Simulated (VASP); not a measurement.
```
Na2S
1.0
    0.00000     3.27444     3.27444
    3.27444     0.00000     3.27444
    3.27444     3.27444     0.00000
Na S
2 1
Direct
  0.25000   0.25000   0.25000
  0.75000   0.75000   0.75000
  0.00000   0.00000   0.00000
```

Computed with PBE GGA, VASP's PBE PAW potentials (set 64) (plane waves; VASP). Run with 480 eV cut-off, 6×6×6 Γ-centred mesh, Gaussian smearing of 0.050 eV, potentials Na_pv S.

Energy and stress use the plane-wave basis of the starting cell.

### Question
The ions, cell shape and volume at an external pressure of 15.0 GPa are relaxed. Which structure does the run end with?

### Answer

```
Na2S
1.0
    0.00000     2.98459     2.98459
    2.98459     0.00000     2.98459
    2.98459     2.98459     0.00000
Na S
2 1
Cartesian
  1.49230   1.49230   1.49230
  4.47689   4.47689   4.47689
  0.00000   0.00000   0.00000
```
Space group Fm-3m (225), at a tolerance of 0.03 Å.

### Question
How do energy and volume change from the first to the last step?

### Answer
The energy (σ→0) changes by +214.6 meV/atom and the volume by -24.3 %, in 3 ionic steps.

The compound is Na2S in the antifluorite structure. This run relaxes it under an external pressure of 15 GPa. Symmetry was kept, so distortions that lower it aren't found.
